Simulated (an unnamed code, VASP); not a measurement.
# C: VASP beside the unnamed code

Aim: how closely do two programs agree when they are given the same cell, functional and k mesh? The cell is the relaxed one of a volume series.

Calculated with the unnamed code; plane waves, with VASP 6.6.1 beside it; zone-centre phonons at LDA.

### Step 1. Starting point

It takes space group Fd-3m (No. 227, cubic). The conventional cell has a = 3.534 Å, b = 3.534 Å, c = 3.534 Å, α = 90.00°, β = 90.00°, γ = 90.00°. C has 4 C at 1.53 Å nearest.

### Step 2. VASP: zone-centre phonons, LDA

Second derivatives magnify differences that forces hide, and they need a tight electronic threshold.

Lines of VASP's logs that name or quote its potential files are left out.

The input, INCAR:

```
SYSTEM = C
PREC = Accurate
ENCUT = 600
EDIFF = 1E-08
NELM = 120
ISMEAR = 0
SIGMA = 0.02
LREAL = .FALSE.
ALGO = Normal
GGA = CA
NBANDS = 10
LASPH = .TRUE.
LWAVE = .FALSE.
LCHARG = .FALSE.
KPAR = 4
LEPSILON = .TRUE.
IBRION = 8
NSW = 1
```

The input, POSCAR:

```
C
1.0
    0.0000000000      1.7668691223      1.7668691223
    1.7668691223      0.0000000000      1.7668691223
    1.7668691223      1.7668691223      0.0000000000
C
2
Direct
    0.0000000000      0.0000000000      0.0000000000
    0.2500000000      0.2500000000      0.2500000000
```

The input, KPOINTS:

```
Automatic mesh
0
Gamma
11 11 11
0 0 0
```

The projector-augmented-wave data sets are C (LDA family, release 64).

Started as:

```bash
> mpirun -np 4 vasp_std
```

Numbers of over 12 decimals in the logs are rounded to 6 here.

Log:

```text
[banner, memory and clock lines left out]
running    4 mpi-ranks, on    1 nodes
 distrk:  each k-point on    1 cores,    4 groups
 distr:  one band on    1 cores,    1 groups

 POSCAR found type information on POSCAR C
 POSCAR found :  1 types and       2 ions
 LDA part: xc-table for (Slater(with rela. corr.)+CA(PZ))
 , standard interpolation
 POSCAR, INCAR and KPOINTS ok, starting setup
 FFT: planning ... GRIDC
 FFT: planning ... GRID_SOFT
 FFT: planning ... GRID
 WAVECAR not read
 entering main loop
       N       E                     dE             d eps       ncg     rms          rms(c)
DAV:   1     0.378677382661E+00    0.37868E+00   -0.55069E+03  1136   0.888E+02
DAV:   2    -0.206635824374E+02   -0.21042E+02   -0.20075E+02  1530   0.131E+02
DAV:   3    -0.211140774325E+02   -0.45049E+00   -0.44946E+00  1322   0.159E+01
DAV:   4    -0.211151630723E+02   -0.10856E-02   -0.10856E-02  1228   0.909E-01
DAV:   5    -0.211151646327E+02   -0.15604E-05   -0.15604E-05  1256   0.334E-02    0.587E+00
DAV:   6    -0.204751103397E+02    0.64005E+00   -0.36725E-01  1166   0.449E+00    0.340E+00
DAV:   7    -0.202524065767E+02    0.22270E+00   -0.43093E-01  1218   0.487E+00    0.747E-01
DAV:   8    -0.202522129593E+02    0.19362E-03   -0.90064E-03  1184   0.861E-01    0.265E-02
DAV:   9    -0.202522006480E+02    0.12311E-04   -0.33980E-05  1244   0.497E-02    0.194E-02
DAV:  10    -0.202522020256E+02   -0.13776E-05   -0.17986E-06  1230   0.122E-02    0.451E-03
DAV:  11    -0.202522019590E+02    0.66624E-07   -0.60078E-08  1318   0.203E-03    0.721E-04
DAV:  12    -0.202522019477E+02    0.11269E-07   -0.13191E-09   670   0.364E-04    0.149E-04
DAV:  13    -0.202522019455E+02    0.22327E-08   -0.82809E-11   596   0.980E-05
   1 F= -.20252202E+02 E0= -.20252202E+02  d E =-.805460E-26
 Linear response reoptimize wavefunctions to high precision
DAV:   1    -0.202522019450E+02    0.46697E-09   -0.30226E-12   652   0.193E-05
DAV:   2    -0.202522019451E+02   -0.31548E-10   -0.70829E-13   576   0.487E-06
 Linear response G [H, r] |phi>, progress :
  Direction:   1
       N       E                     dE             d eps       ncg     rms
RMM:   1    -0.322208216397E+02   -0.32221E+02    0.70284E-01  2599   0.435E+01
RMM:   2    -0.323973014399E+02   -0.17648E+00   -0.10226E+00  1779   0.872E+00
RMM:   3    -0.324076519834E+02   -0.10351E-01   -0.35482E-03  1867   0.529E-01
RMM:   4    -0.324077286524E+02   -0.76669E-04   -0.30666E-05  1957   0.418E-02
RMM:   5    -0.324077291326E+02   -0.48026E-06   -0.24391E-07  1943   0.382E-03
RMM:   6    -0.324077291406E+02   -0.79164E-08    0.53234E-08  1792   0.394E-04
 Linear response G [H, r] |phi>, progress :
  Direction:   2
       N       E                     dE             d eps       ncg     rms
RMM:   1    -0.354872497468E+02   -0.35487E+02   -0.52654E+01  2601   0.416E+01
RMM:   2    -0.329067270995E+02    0.25805E+01   -0.68134E-01  1783   0.743E+00
RMM:   3    -0.329107386875E+02   -0.40116E-02   -0.27775E-03  1860   0.437E-01
RMM:   4    -0.329107544189E+02   -0.15731E-04   -0.22246E-05  1997   0.357E-02
RMM:   5    -0.329107545172E+02   -0.98282E-07   -0.25613E-07  1955   0.308E-03
RMM:   6    -0.329107545192E+02   -0.19860E-08   -0.56796E-08  1821   0.324E-04
 Linear response G [H, r] |phi>, progress :
  Direction:   3
       N       E                     dE             d eps       ncg     rms
RMM:   1    -0.282327003102E+02   -0.28233E+02   -0.71255E+00  2471   0.408E+01
RMM:   2    -0.224151843804E+02    0.58175E+01   -0.81972E-01  1754   0.791E+00
RMM:   3    -0.224333084100E+02   -0.18124E-01   -0.51482E-03  1873   0.500E-01
RMM:   4    -0.224335105372E+02   -0.20213E-03   -0.10058E-03  1919   0.421E-02
RMM:   5    -0.224334284640E+02    0.82073E-04   -0.11749E-04  1890   0.418E-03
RMM:   6    -0.224334182646E+02    0.10199E-04   -0.15365E-05  1712   0.457E-04
RMM:   7    -0.224334169464E+02    0.13182E-05   -0.47523E-06  1315   0.720E-05
RMM:   8    -0.224334157586E+02    0.11878E-05   -0.12942E-06  1211   0.348E-05
RMM:   9    -0.224334157616E+02   -0.30054E-08   -0.18513E-08  1074   0.319E-05
 Linear response to external field (no local field effect), progress :
  Direction:   1
       N       E                     dE             d eps       ncg     rms          rms(c)
RMM:   1    -0.177299471677E+00   -0.17730E+00   -0.64510E-01  2464   0.226E+00
RMM:   2    -0.181446094814E+00   -0.41466E-02   -0.10666E-03  1789   0.274E-01
RMM:   3    -0.181450577589E+00   -0.44828E-05   -0.32412E-06  1808   0.116E-02
RMM:   4    -0.181450596972E+00   -0.19383E-07   -0.13776E-08  1772   0.792E-04
RMM:   5    -0.181450597051E+00   -0.79020E-10   -0.90389E-11  1320   0.504E-05
 change of polarisation eV/A/(eV/A) component  1 :     0.363     0.162     0.047
 dielectric tensor                  component  1 :     6.953     2.655     0.769
 Linear response to external field (no local field effect), progress :
  Direction:   2
       N       E                     dE             d eps       ncg     rms          rms(c)
RMM:   1    -0.174613240375E+00   -0.17461E+00   -0.62129E-01  2456   0.227E+00
RMM:   2    -0.178683909704E+00   -0.40707E-02   -0.10416E-03  1794   0.276E-01
RMM:   3    -0.178688238970E+00   -0.43293E-05   -0.33222E-06  1810   0.116E-02
RMM:   4    -0.178688259915E+00   -0.20944E-07   -0.14591E-08  1800   0.839E-04
RMM:   5    -0.178688259991E+00   -0.76659E-10   -0.11272E-10  1334   0.517E-05
 change of polarisation eV/A/(eV/A) component  2 :     0.162     0.357    -0.060
 dielectric tensor                  component  2 :     2.655     6.862    -0.989
 Linear response to external field (no local field effect), progress :
  Direction:   3
       N       E                     dE             d eps       ncg     rms          rms(c)
RMM:   1    -0.896216169125E-01   -0.89622E-01   -0.31880E-01  2415   0.168E+00
RMM:   2    -0.919304152570E-01   -0.23088E-02   -0.52841E-04  1767   0.192E-01
RMM:   3    -0.919325828805E-01   -0.21676E-05   -0.15645E-06  1796   0.848E-03
RMM:   4    -0.919325915665E-01   -0.86860E-08   -0.59338E-09  1761   0.601E-04
 change of polarisation eV/A/(eV/A) component  3 :     0.047    -0.060     0.184
 dielectric tensor                  component  3 :     0.769    -0.989     4.016
 Linear response to external field, progress :
  Direction:   1
       N       E                     dE             d eps       ncg     rms          rms(c)
RMM:   1    -0.147200288992E+00   -0.14720E+00   -0.52862E-01  5520   0.207E+00
RMM:   2    -0.150686823268E+00   -0.34865E-02   -0.87748E-04  3992   0.247E-01    0.691E-01
RMM:   3    -0.148436183084E+00    0.22506E-02   -0.74161E-04  3970   0.210E-01    0.403E-01
RMM:   4    -0.153281965896E+00   -0.48458E-02   -0.10878E-03  3999   0.257E-01    0.326E-02
RMM:   5    -0.153679775989E+00   -0.39781E-03   -0.11558E-05  4083   0.268E-02    0.280E-03
RMM:   6    -0.153693383461E+00   -0.13607E-04   -0.35546E-08  4208   0.168E-03    0.151E-03
RMM:   7    -0.153696754719E+00   -0.33713E-05   -0.55240E-09  4197   0.711E-04    0.102E-04
RMM:   8    -0.153697316567E+00   -0.56185E-06   -0.59263E-11  3390   0.620E-05    0.255E-05
RMM:   9    -0.153697204177E+00    0.11239E-06    0.48190E-12  1743   0.197E-05    0.216E-06
 change of polarisation eV/A/(eV/A) component  1 :     0.291     0.097     0.030
 dielectric tensor                  component  1 :     5.767     1.589     0.488
 Linear response to external field, progress :
  Direction:   2
       N       E                     dE             d eps       ncg     rms          rms(c)
RMM:   1    -0.147168977084E+00   -0.14717E+00   -0.52830E-01  5529   0.207E+00
RMM:   2    -0.150686804364E+00   -0.35178E-02   -0.87939E-04  3991   0.247E-01    0.691E-01
RMM:   3    -0.148437345371E+00    0.22495E-02   -0.74162E-04  3970   0.210E-01    0.403E-01
RMM:   4    -0.153282204249E+00   -0.48449E-02   -0.10878E-03  3997   0.257E-01    0.326E-02
RMM:   5    -0.153679593275E+00   -0.39739E-03   -0.11555E-05  4082   0.268E-02    0.280E-03
RMM:   6    -0.153693394654E+00   -0.13801E-04   -0.35248E-08  4207   0.168E-03    0.151E-03
RMM:   7    -0.153696746751E+00   -0.33521E-05   -0.55298E-09  4202   0.709E-04    0.102E-04
RMM:   8    -0.153697316930E+00   -0.57018E-06   -0.80132E-11  3371   0.617E-05    0.255E-05
RMM:   9    -0.153697201444E+00    0.11549E-06   -0.66730E-12  1769   0.198E-05    0.215E-06
 change of polarisation eV/A/(eV/A) component  2 :     0.079     0.291    -0.006
 dielectric tensor                  component  2 :     1.300     5.767    -0.098
 Linear response to external field, progress :
  Direction:   3
       N       E                     dE             d eps       ncg     rms          rms(c)
RMM:   1    -0.147165061970E+00   -0.14717E+00   -0.52826E-01  5528   0.207E+00
RMM:   2    -0.150686805146E+00   -0.35217E-02   -0.87988E-04  3990   0.247E-01    0.691E-01
RMM:   3    -0.148437355615E+00    0.22494E-02   -0.74120E-04  3970   0.210E-01    0.403E-01
RMM:   4    -0.153282208389E+00   -0.48449E-02   -0.10871E-03  3998   0.257E-01    0.326E-02
RMM:   5    -0.153679593308E+00   -0.39738E-03   -0.11550E-05  4086   0.268E-02    0.280E-03
RMM:   6    -0.153693398334E+00   -0.13805E-04   -0.35164E-08  4207   0.168E-03    0.151E-03
RMM:   7    -0.153696749280E+00   -0.33509E-05   -0.55262E-09  4206   0.709E-04    0.102E-04
RMM:   8    -0.153697320538E+00   -0.57126E-06   -0.77830E-11  3379   0.616E-05    0.255E-05
RMM:   9    -0.153697204575E+00    0.11596E-06   -0.66800E-12  1782   0.199E-05    0.216E-06
 change of polarisation eV/A/(eV/A) component  3 :     0.012     0.061     0.291
 dielectric tensor                  component  3 :     0.194     1.007     5.767
 Linear response DOF=           1
 Linear response progress:
  Degree of freedom:   1/  1
       N       E                     dE             d eps       ncg     rms          rms(c)
RMM:   1    -0.120114064195E+00   -0.12011E+00   -0.21608E-02 10276   0.207E+00
RMM:   2    -0.110715941305E+00    0.93981E-02   -0.38350E-03  6588   0.399E-01    0.189E-01
RMM:   3    -0.110747761701E+00   -0.31820E-04   -0.40961E-04  6522   0.112E-01    0.103E-01
RMM:   4    -0.111539186893E+00   -0.79143E-03   -0.38078E-04  6445   0.116E-01    0.133E-02
RMM:   5    -0.111485247920E+00    0.53939E-04   -0.27244E-05  7000   0.136E-02    0.100E-03
RMM:   6    -0.111482720237E+00    0.25277E-05   -0.29468E-06  6996   0.792E-04    0.441E-04
RMM:   7    -0.111479984122E+00    0.27361E-05   -0.80037E-07  7139   0.337E-04    0.656E-05
RMM:   8    -0.111479878923E+00    0.10520E-06    0.73914E-09  7181   0.401E-05    0.102E-05
RMM:   9    -0.111479753220E+00    0.12570E-06    0.41659E-08  7404   0.144E-05    0.141E-06
RMM:  10    -0.111479754967E+00   -0.17478E-08    0.39117E-09  5871   0.261E-06    0.167E-07
 first order change of Fermi-energy   0.64153E-04
 force on displaced ion       1 direction 1 : -38.719  -0.000  -0.000
 Born effective charge ion    1 direction 1 :  -0.000   0.000   0.000
 Born effective charges drift removed
 Linear response finished
```

Parts of OUTCAR (step 2):

```text
ion  position               nearest neighbor table
   1  0.000  0.000  0.000-   2 1.53   2 1.53   2 1.53   2 1.53
   2  0.250  0.250  0.250-   1 1.53   1 1.53   1 1.53   1 1.53

  LATTYP: Found a face centered cubic cell.
 ALAT       =     3.5337382446

 Subroutine GETGRP returns: Found 48 space group operations
 (whereof 24 operations were pure point group operations)

The static configuration has the point symmetry T_d .
 The point group associated with its full space group is O_h .

 Found     56 irreducible k-points:

   k-points           NKPTS =     56   k-points in BZ     NKDIM =     56   number of bands    NBANDS=     10

   dimension x,y,z NGX =    20 NGY =   20 NGZ =   20
   dimension x,y,z NGXF=    40 NGYF=   40 NGZF=   40

   ENCUT  =  600.0 eV  44.10 Ry    6.64 a.u.   4.99  4.99  4.99*2*pi/ulx,y,z

   NELECT =       8.0000    total number of electrons

 k-points in reciprocal lattice and weights: Automatic mesh
   0.00000000  0.00000000  0.00000000       0.001
   0.09090909  0.00000000  0.00000000       0.006
   0.18181818  0.00000000  0.00000000       0.006
   0.27272727  0.00000000  0.00000000       0.006
   0.36363636  0.00000000  0.00000000       0.006
   0.45454545  0.00000000  0.00000000       0.006
   0.09090909  0.09090909  0.00000000       0.005
   0.18181818  0.09090909  0.00000000       0.018
   0.27272727  0.09090909  0.00000000       0.018
[...]
-0.36363636  0.45454545  0.18181818       0.018
  -0.27272727  0.45454545  0.18181818       0.018

 average (electrostatic) potential at core
       1 -49.0997       2 -49.0997

  Total        0.0025516      0.0025516      0.0025516      0.0000000     -0.0000000      0.0000000
  in kB        0.3705840      0.3705840      0.3705840      0.0000000     -0.0000000      0.0000000
  external PRESSURE =       0.3705840 kB  Pullay stress =       0.0000000 kB

  energy-cutoff  :      600.00
  volume of cell :       11.03
      direct lattice vectors                 reciprocal lattice vectors
     0.000000000  1.766869122  1.766869122    -0.282986438  0.282986438  0.282986438
     1.766869122  0.000000000  1.766869122     0.282986438 -0.282986438  0.282986438
     1.766869122  1.766869122  0.000000000     0.282986438  0.282986438 -0.282986438

 POSITION                                       TOTAL-FORCE (eV/Angst)
 -----------------------------------------------------------------------------------
      0.00000      0.00000      0.00000         0.000000      0.000000      0.000000
      0.88343      0.88343      0.88343        -0.000000     -0.000000     -0.000000
 -----------------------------------------------------------------------------------
    total drift:                                0.000000      0.000000      0.000000

 MACROSCOPIC STATIC DIELECTRIC TENSOR (including local field effects in DFT)
 ------------------------------------------------------
           5.767484    -0.000000    -0.000000
           0.000000     5.767484    -0.000000
           0.000000     0.000000     5.767484
 ------------------------------------------------------

 PIEZOELECTRIC TENSOR (including local field effects)  for field in x, y, z        (C/m^2)
          XX          YY          ZZ          XY          YZ          ZX
  --------------------------------------------------------------------------------
  x     0.00000    -0.00000    -0.00000     0.00000    -0.00000     0.00000
  y    -0.00000     0.00000    -0.00000     0.00000     0.00000     0.00000
  z     0.00000     0.00000     0.00000    -0.00000     0.00000     0.00000

 BORN EFFECTIVE CHARGES (including local field effects) (in |e|, cummulative output)
 ---------------------------------------------------------------------------------
 ion    1
    1    -0.00000     0.00000    -0.00000
    2     0.00000     0.00000    -0.00000
    3    -0.00000     0.00000    -0.00000
 ion    2
    1     0.00000     0.00000     0.00000
    2    -0.00000    -0.00000     0.00000
    3     0.00000    -0.00000     0.00000

 Eigenvectors and eigenvalues of the dynamical matrix
 ----------------------------------------------------

   1 f  =   39.695358 THz   249.413289 2PiTHz 1324.094613 cm-1   164.166735 meV
             X         Y         Z           dx          dy          dz
      0.000000  0.000000  0.000000     0.000000   -0.707107    0.000000
      0.883435  0.883435  0.883435     0.000000    0.707107    0.000000

   2 f  =   39.695358 THz   249.413289 2PiTHz 1324.094613 cm-1   164.166735 meV
             X         Y         Z           dx          dy          dz
      0.000000  0.000000  0.000000    -0.707107    0.000000    0.000000
      0.883435  0.883435  0.883435     0.707107    0.000000    0.000000

   3 f  =   39.695358 THz   249.413289 2PiTHz 1324.094613 cm-1   164.166735 meV
             X         Y         Z           dx          dy          dz
      0.000000  0.000000  0.000000     0.000000    0.000000   -0.707107
      0.883435  0.883435  0.883435     0.000000    0.000000    0.707107

   4 f  =    0.000000 THz     0.000000 2PiTHz    0.000000 cm-1     0.000000 meV
             X         Y         Z           dx          dy          dz
      0.000000  0.000000  0.000000     0.707107    0.000000    0.000000
      0.883435  0.883435  0.883435     0.707107    0.000000    0.000000

   5 f  =    0.000000 THz     0.000000 2PiTHz    0.000000 cm-1     0.000000 meV
             X         Y         Z           dx          dy          dz
      0.000000  0.000000  0.000000     0.000000    0.707107    0.000000
      0.883435  0.883435  0.883435     0.000000    0.707107    0.000000

   6 f  =    0.000000 THz     0.000000 2PiTHz    0.000000 cm-1     0.000000 meV
             X         Y         Z           dx          dy          dz
      0.000000  0.000000  0.000000     0.000000    0.000000    0.707107
      0.883435  0.883435  0.883435     0.000000    0.000000    0.707107

 MACROSCOPIC STATIC DIELECTRIC TENSOR IONIC CONTRIBUTION
 ------------------------------------------------------
           0.000000    -0.000000     0.000000
          -0.000000     0.000000     0.000000
           0.000000     0.000000     0.000000
 ------------------------------------------------------

 ELASTIC MODULI CONTR FROM IONIC RELAXATION (kBar)
 Direction    XX          YY          ZZ          XY          YZ          ZX
 --------------------------------------------------------------------------------
 XX          -0.0000     -0.0000      0.0000     -0.0000     -0.0000     -0.0000
 YY          -0.0000     -0.0000      0.0000      0.0000     -0.0000     -0.0000
 ZZ           0.0000      0.0000     -0.0000     -0.0000      0.0000      0.0000
 XY          -0.0000      0.0000     -0.0000    -64.0564      0.0000      0.0000
 YZ          -0.0000     -0.0000      0.0000      0.0000    -64.0564      0.0000
 ZX          -0.0000     -0.0000      0.0000      0.0000      0.0000    -64.0564
 --------------------------------------------------------------------------------

 PIEZOELECTRIC TENSOR IONIC CONTR  for field in x, y, z        (C/m^2)
          XX          YY          ZZ          XY          YZ          ZX
  --------------------------------------------------------------------------------
  x    -0.00000    -0.00000     0.00000    -0.00000    -0.00000     0.00000
  y     0.00000     0.00000    -0.00000    -0.00000     0.00000     0.00000
  z    -0.00000     0.00000    -0.00000    -0.00000    -0.00000     0.00000
```

CONTCAR:

```
C
   1.00000000000000
     0.0000000000000000    1.7668691222999999    1.7668691222999999
     1.7668691222999999    0.0000000000000000    1.7668691222999999
     1.7668691222999999    1.7668691222999999    0.0000000000000000
  C
     2
Direct
     0.0000000000000000    0.0000000000000000    0.0000000000000000
     0.2500000000000000    0.2500000000000000    0.2500000000000000
```

The gap is read on the k-mesh alone, so it is an upper bound where the band edges lie off the mesh. Energies printed during the response cycles are not total energies of the cell.

[end of part 1 of 2]

[Lines on the potential files, build, host, timing and source positions are cut from VASP's logs without a mark.]

[Logs are printed without paths, hosts, clocks, repeated set-up lines and the standing remarks that a program may print on its own settings, such as how far it seeks lower states.]

[Hosts, paths, dates, database ids (printed as entryN), source tags and the programs' standing remarks are cut or masked in the printed files.]
